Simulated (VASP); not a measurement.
# GaS monolayer and its bilayer, part 5 of 5

Aim: relax GaS monolayer, place its levels against the vacuum, then find how two sheets stack and bind.

VASP 6.6.1, plane waves and PAW; the level of theory is named at each step.

So far. Step 12 (A rigid stacking): Energy at zero smearing: -35.21063 eV. Step 13 (Relaxing the bilayer): The run ended after 2 ionic steps, 0.000 eV below its first step, once the forces on the free atoms met EDIFFG = -0.015.

## (14) Levels and bands of the bilayer

Level of this step: PBE with D3(BJ); plane waves and PAW (Ga, S) (VASP).

The same static run as for one sheet shows what the neighbour does to the levels.

The input, INCAR:

```
SYSTEM = GaS
PREC = Normal
ENCUT = 350
EDIFF = 1E-06
NELM = 120
ISMEAR = 0
SIGMA = 0.03
LREAL = .FALSE.
ALGO = Fast
GGA = PE
IVDW = 12
NBANDS = 26
LORBIT = 11
LWAVE = .FALSE.
LCHARG = .FALSE.
KPAR = 4
IDIPOL = 3
LDIPOL = .TRUE.
DIPOL = 0.5 0.5 0.5
LVHAR = .TRUE.
LVACPOTAV = .TRUE.
NEDOS = 1500
```

The input, POSCAR:

```
GaS
1.0
    3.6031627754      0.0000000000      0.0000000000
   -1.8015813877      3.1204304975      0.0000000000
    0.0000000000      0.0000000000     29.4062639824
Ga S
4 4
Direct
    0.3333333300      0.6666666700      0.3264775589
    0.3333333300      0.6666666700      0.4099181869
    0.6666666700      0.3333333300      0.5900873542
    0.6666666700      0.3333333300      0.6735217508
    0.6666666700      0.3333333300      0.2890395908
    0.6666666700      0.3333333300      0.4472668892
    0.0000000000      0.0000000000      0.5527286961
    0.0000000000      0.0000000000      0.7109599731
```

The input, KPOINTS:

```
Automatic mesh
0
Gamma
12 12 1
0 0 0
```

The input, KPOINTS_OPT:

```
Line mode
14
Line-mode
Reciprocal
  0.00000000   0.00000000   0.00000000 GAMMA
  0.50000000   0.00000000   0.00000000 M

  0.50000000   0.00000000   0.00000000 M
  0.33333333   0.33333333   0.00000000 K

  0.33333333   0.33333333   0.00000000 K
  0.00000000   0.00000000   0.00000000 GAMMA
```

PAW data sets: Ga and S (PBE family, release 64).

Started as:

```
mpirun -np 4 vasp_std
```

Output:

```text
[... set-up lines as in an earlier step ...]
 entering main loop
       N       E                     dE             d eps       ncg     rms          rms(c)
DAV:   1     0.204095371453E+03    0.20410E+03   -0.10364E+04   988   0.774E+02
DAV:   2    -0.819856951580E+01   -0.21229E+03   -0.20615E+03  1448   0.173E+02
DAV:   3    -0.335356664911E+02   -0.25337E+02   -0.25136E+02  1276   0.652E+01
DAV:   4    -0.343366896062E+02   -0.80102E+00   -0.79925E+00  1338   0.136E+01
DAV:   5    -0.343625073939E+02   -0.25818E-01   -0.25804E-01  1310   0.243E+00    0.132E+01
RMM:   6    -0.334264346715E+02    0.93607E+00   -0.14471E+00  1018   0.434E+00    0.859E+00
RMM:   7    -0.333632093982E+02    0.63225E-01   -0.14346E+00  1076   0.443E+00    0.172E+00
RMM:   8    -0.333026024343E+02    0.60607E-01   -0.20912E-01  1084   0.202E+00    0.307E-01
RMM:   9    -0.333037466704E+02   -0.11442E-02   -0.16490E-02  1200   0.728E-01    0.143E-01
RMM:  10    -0.333038384380E+02   -0.91768E-04   -0.43854E-03  1354   0.325E-01    0.619E-02
RMM:  11    -0.333039537848E+02   -0.11535E-03   -0.73974E-04  1366   0.141E-01    0.354E-02
RMM:  12    -0.333040258199E+02   -0.72035E-04   -0.18422E-04  1281   0.614E-02    0.979E-03
RMM:  13    -0.333040845660E+02   -0.58746E-04   -0.55542E-05  1338   0.301E-02    0.978E-03
RMM:  14    -0.333041448030E+02   -0.60237E-04   -0.16149E-05  1234   0.166E-02    0.113E-02
RMM:  15    -0.333042162436E+02   -0.71441E-04   -0.15587E-05  1183   0.133E-02    0.597E-03
RMM:  16    -0.333042314715E+02   -0.15228E-04   -0.33366E-06  1000   0.716E-03    0.313E-03
RMM:  17    -0.333042450350E+02   -0.13564E-04   -0.36576E-06   969   0.511E-03    0.202E-03
RMM:  18    -0.333042493771E+02   -0.43420E-05   -0.52647E-07   822   0.279E-03    0.123E-03
RMM:  19    -0.333042562014E+02   -0.68244E-05   -0.25509E-07   638   0.168E-03    0.801E-04
RMM:  20    -0.333042601133E+02   -0.39119E-05   -0.80500E-08   489   0.129E-03    0.426E-04
RMM:  21    -0.333042629319E+02   -0.28186E-05   -0.15025E-07   570   0.142E-03    0.592E-04
RMM:  22    -0.333042637986E+02   -0.86668E-06   -0.40398E-08   401   0.106E-03
 [... a notice as in an earlier step ...]

   1 F= -.35211895E+02 E0= -.35211895E+02  d E =-.319451E-12
 Start KPOINTS_OPT (optional k-point list driver)
k-point batch [1-19\42]
       N       E                     dE             ncg
DAV:   1    -0.330803027541E+03   -0.11329E+05      988
DAV:   2    -0.419921378302E+04   -0.38684E+04     1460
DAV:   3    -0.467085691210E+04   -0.47164E+03     1200
DAV:   4    -0.468657583648E+04   -0.15719E+02     1444
DAV:   5    -0.468694605412E+04   -0.37022E+00     1320
DAV:   6    -0.468696425465E+04   -0.18201E-01     1596
DAV:   7    -0.468696449869E+04   -0.24405E-03     1310
DAV:   8    -0.468696450944E+04   -0.10748E-04     1110
DAV:   9    -0.468696451035E+04   -0.90458E-06     1036
[...]
k-point batch [39-42\42]
       N       E                     dE             ncg
DAV:   1     0.126270114308E+05   -0.13158E+03      208
DAV:   2     0.118014164657E+05   -0.82559E+03      328
DAV:   3     0.116899662854E+05   -0.11145E+03      256
DAV:   4     0.116864693420E+05   -0.34969E+01      336
DAV:   5     0.116864075849E+05   -0.61757E-01      280
DAV:   6     0.116864049021E+05   -0.26828E-02      344
DAV:   7     0.116864048833E+05   -0.18784E-04      280
DAV:   8     0.116864048829E+05   -0.36760E-06      232
```

The job ended after 21 s (4 MPI ranks of AMD EPYC 9R45, shared host; peak memory 1.1 GiB; 81 s of CPU time).

OUTCAR, selected parts (step 14):

```text
   NELECT =      36.0000    total number of electrons

 E-fermi :  -1.5076

 k-point     1 :       0.0000    0.0000    0.0000
  band No.  band energies     occupation
    ...
     14      -2.7076      2.00000
     15      -2.6744      2.00000
     16      -2.6744      2.00000
     17      -2.3789      2.00000
     18      -1.6754      2.00000
     19       0.5144      0.00000
     20       0.8926      0.00000
     21       1.6676      0.00000
     22       1.7309      0.00000
     23       3.4280      0.00000
    ...

 Edisp (eV)   -1.90763

  Total      -0.03998    -0.03998    -0.03113     0.00000     0.00000     0.00000
  in kB      -0.19375    -0.19375    -0.15085     0.00000     0.00000     0.00000
  external pressure =       -0.18 kB  Pullay stress =        0.00 kB

 POSITION                                       TOTAL-FORCE (eV/Angst)
 -----------------------------------------------------------------------------------
     -0.00000      2.08029      9.60049        -0.000000     -0.000000      0.004451
     -0.00000      2.08029     12.05416         0.000000      0.000000      0.010726
      1.80158      1.04014     17.35226        -0.000000     -0.000000     -0.010437
      1.80158      1.04014     19.80576         0.000000     -0.000000     -0.003737
      1.80158      1.04014      8.49957        -0.000000      0.000000     -0.010099
      1.80158      1.04014     13.15245         0.000000     -0.000000      0.005662
      0.00000      0.00000     16.25369         0.000000     -0.000000     -0.006236
      0.00000      0.00000     20.90668        -0.000000     -0.000000      0.009670
 -----------------------------------------------------------------------------------
    total drift:                                0.000001      0.000010      0.000864

  FREE ENERGIE OF THE ION-ELECTRON SYSTEM (eV)
  ---------------------------------------------------
  free  energy   TOTEN  =       -35.2118954774 eV

  energy  without entropy=      -35.2118954774  energy(sigma->0) =      -35.21189548

 vacuum level on the upper side and lower side of the slab         4.318         4.329

[... 10 parts as in an earlier step ...]

[... 8 further parts left out ...]
```

Numbers from this step:

```yaml
electronic_cycles: 22
fermi_energy: -1.508 eV
least_gap_on_mesh_and_path: 2.100 eV
least_direct_gap_on_mesh_and_path: 2.190 eV
vacuum_levels: 4.318, 4.329 eV
ionisation_potentials_of_the_upper_and_lower_face: 5.964, 5.975 eV
electron_affinities_of_the_upper_and_lower_face: 3.863, 3.874 eV
```

Electronic bands along the path, in eV, zero at the valence-band top; v1 is the highest filled band, c1 the lowest empty one:

| point | v4 | v3 | v2 | v1 | c1 | c2 | c3 | c4 |
| --- | --- | --- | --- | --- | --- | --- | --- | --- |
| Γ | -1.03 | -1.03 | -0.73 | -0.03 | 2.16 | 2.54 | 3.31 | 3.38 |
| 0.46 of the way | -1.65 | -1.59 | -0.50 | -0.21 | 3.00 | 3.11 | 3.26 | 3.36 |
| M | -2.16 | -2.08 | -1.54 | -1.43 | 2.10 | 2.20 | 2.48 | 2.60 |
| 0.46 of the way | -2.10 | -1.92 | -1.49 | -1.44 | 2.60 | 2.64 | 3.06 | 3.22 |
| K | -1.95 | -1.88 | -1.65 | -1.56 | 2.38 | 2.43 | 3.55 | 3.55 |
| 0.46 of the way | -2.43 | -2.11 | -0.59 | -0.50 | 3.33 | 3.38 | 3.58 | 3.72 |
| Γ | -1.03 | -1.03 | -0.73 | -0.03 | 2.16 | 2.54 | 3.31 | 3.38 |

Of the projections kept (Ga, S), the largest for each band there; the rest of the weight can lie on other orbitals:

| point | v4 | v3 | v2 | v1 | c1 | c2 | c3 | c4 |
| --- | --- | --- | --- | --- | --- | --- | --- | --- |
| Γ | S 0.80 | S 0.80 | S 0.62 | S 0.66 | Ga 0.53 | Ga 0.50 | Ga 0.74 | Ga 0.75 |
| M | S 0.70 | S 0.75 | Ga 0.60 | Ga 0.59 | Ga 0.63 | Ga 0.65 | Ga 0.67 | Ga 0.67 |
| K | S 0.70 | S 0.82 | Ga 0.75 | Ga 0.66 | Ga 0.65 | Ga 0.63 | Ga 0.67 | Ga 0.67 |
| Γ | S 0.80 | S 0.80 | S 0.62 | S 0.66 | Ga 0.53 | Ga 0.50 | Ga 0.74 | Ga 0.75 |

Zero at the Fermi level. The planar average of the electrostatic potential by height:

| height (Å) | planar average of the electrostatic potential (eV) |
| --- | --- |
| 0 | 5.83 |
| 1 | 5.84 |
| 2 | 5.84 |
| 3 | 5.84 |
| 4 | 5.84 |
| 5 | 5.84 |
| 6 | 5.82 |
| 7 | 5.44 |
| 8 | -3.19 |
| 9 | -8.64 |
| 10 | -1.85 |
| 11 | 1.98 |
| 12 | -1.37 |
| 13 | -11.6 |
| 14 | 2.86 |
| 15 | 4.83 |
| 16 | -8.34 |
| 17 | -4.54 |
| 18 | -1.16 |
| 19 | 0.0684 |
| 20 | -2.63 |
| 21 | -10.4 |
| 22 | 4.41 |
| 23 | 5.76 |
| 24 | 5.82 |
| 25 | 5.83 |
| 26 | 5.83 |
| 27 | 5.83 |
| 28 | 5.83 |
| 29 | 5.83 |

Density of states in the PAW spheres, an atom over height of the layer and energy from the Fermi level.

Values in states/eV, 22 rows by 8 columns, each cell a mean:
```
0.00 0.00 0.00 0.00 0.00 0.00 0.00 0.00
0.06 0.04 0.03 0.07 0.07 0.03 0.04 0.05
0.11 0.10 0.09 0.14 0.13 0.09 0.09 0.10
0.29 0.25 0.27 0.28 0.29 0.28 0.27 0.31
0.27 0.24 0.23 0.25 0.23 0.22 0.22 0.26
0.52 0.43 0.43 0.54 0.52 0.44 0.44 0.54
0.74 0.27 0.31 0.76 0.77 0.30 0.26 0.67
1.06 0.41 0.39 0.97 0.97 0.39 0.41 1.09
0.82 0.41 0.36 0.75 0.75 0.36 0.41 0.84
0.43 0.25 0.24 0.41 0.40 0.23 0.26 0.44
0.46 0.35 0.36 0.46 0.46 0.35 0.33 0.43
0.43 0.36 0.39 0.53 0.55 0.41 0.37 0.44
0.17 0.15 0.16 0.19 0.19 0.16 0.16 0.18
0.07 0.08 0.08 0.07 0.07 0.07 0.07 0.07
0.07 0.08 0.08 0.07 0.08 0.08 0.09 0.08
0.11 0.15 0.14 0.11 0.11 0.14 0.15 0.11
0.17 0.27 0.25 0.16 0.15 0.23 0.25 0.15
0.37 0.78 0.76 0.37 0.38 0.78 0.80 0.38
0.14 0.38 0.40 0.15 0.15 0.40 0.37 0.14
0.15 0.49 0.52 0.17 0.17 0.52 0.49 0.15
0.00 0.00 0.00 0.00 0.00 0.00 0.00 0.00
0.00 0.00 0.00 0.00 0.00 0.00 0.00 0.00
```
Columns: height of the layer (Å) from 8.5 to 20.9 (not evenly spaced); rows upwards: energy from the Fermi level (eV) from -7.9 to 0.5.

The map of layer states is cut here 0.5 eV above the Fermi level, so it leaves out the states above that.

The vacuum level lies 5.96 eV above the highest filled level at the upper face; both faces agree, as the slab has next to no dipole.

The program found no field-free point at its default tolerance, but its printed level agrees with the flat part of the planar average.

## (15) Derived quantities

This step: monolayer and bilayer, PBE + D3(BJ); plane waves and PAW (VASP 6.6.1).

No new run; the numbers come from the runs before.

Numbers from this step:

```
polarisability per area of the slab or monolayer : 0.5027 Å
gap with spin orbit                              : 2.546 eV
binding energy                                   : -17.61 meV/Å²
interlayer gap                                   : 3.101 Å
bilayer gap                                      : 2.100 eV
bilayer level below vacuum                       : 5.964 eV
lattice a                                        : 3.603 Å
lattice b                                        : 3.603 Å
thickness                                        : 4.653 Å
monolayer gap                                    : 2.541 eV
ionisation potential at the upper face           : 6.286 eV
```

VASP counts both for electrons: a positive EFIELD is a field along -c, and a positive dipole, in electrons times A, points along -c. Field, by row:

| EFIELD (eV/Å) | dipole along z of the monolayer (e Å) | energy change of the monolayer (eV) |
| --- | --- | --- |
| -0.1 | -0.03927 | -0.001963 |
| 0 | 0 | 0 |
| 0.1 | 0.03924 | -0.001961 |

Rigid sheets, 3.1 Å apart. Stackings, by row:

| stacking | energy above the lowest (meV/Å²) |
| --- | --- |
| same orientation, shift 0.33 0.67 | 0 |
| turned by 180 degrees, shift 0.67 0.33 | 0.1006 |
| turned by 180 degrees, shift 0.00 0.00 | 0.1149 |
| turned by 180 degrees, shift 0.33 0.67 | 14.76 |
| same orientation, shift 0.00 0.00 | 15.01 |

The polarisability is the slope of the dipole against the field, as a volume for each unit of area.

## (16) Summary of results

```yaml
lattice_a: 3.60 Å
monolayer_gap: 2.54 eV
gap_with_spin_orbit: 2.55 eV
binding_energy: -17.6 meV/Å²
bilayer_gap: 2.10 eV
polarisability_per_area_of_the_slab_or_monolayer: 0.503 Å
```

**Reading.** The monolayer relaxes to a = 3.603 Å and has a gap of 2.54 eV. The ionisation potential is 6.29 eV at both faces. Of 5 rigid stackings the lowest has the upper sheet in the same orientation and shifted by (0.33, 0.67) in cell vectors, and the highest lies 15.0 meV/Å² above it. The relaxation met its force threshold with the sheets still at the typed distance, 3.10 Å, so that is no equilibrium value; there they bind by 17.6 meV/Å². The next stacking lies close, and only the lowest was relaxed, so the order could change. The second sheet narrows the gap, to 2.10 eV. All runs are without spin polarisation. The bilayer keeps the monolayer's lattice, and only high-symmetry stackings were tried. Semilocal gaps are too small. Levels against the vacuum, binding and the bilayer's gap are without spin-orbit coupling.

[Lines on the potential files, build, host, timing and source positions are cut from VASP's logs without a mark.]

[Logs are printed without paths, hosts, clocks, repeated set-up lines and the standing remarks that a program may print on its own settings, such as how far it seeks lower states.]

[Hosts, paths, dates, database ids (printed as entryN), source tags and the programs' standing remarks are cut or masked in the printed files.]

[Runs that stopped without an error message from VASP are left out.]

[In band tables of VASP the shares of atoms and orbitals are scaled to a sum of 1 inside the atoms' spheres.]
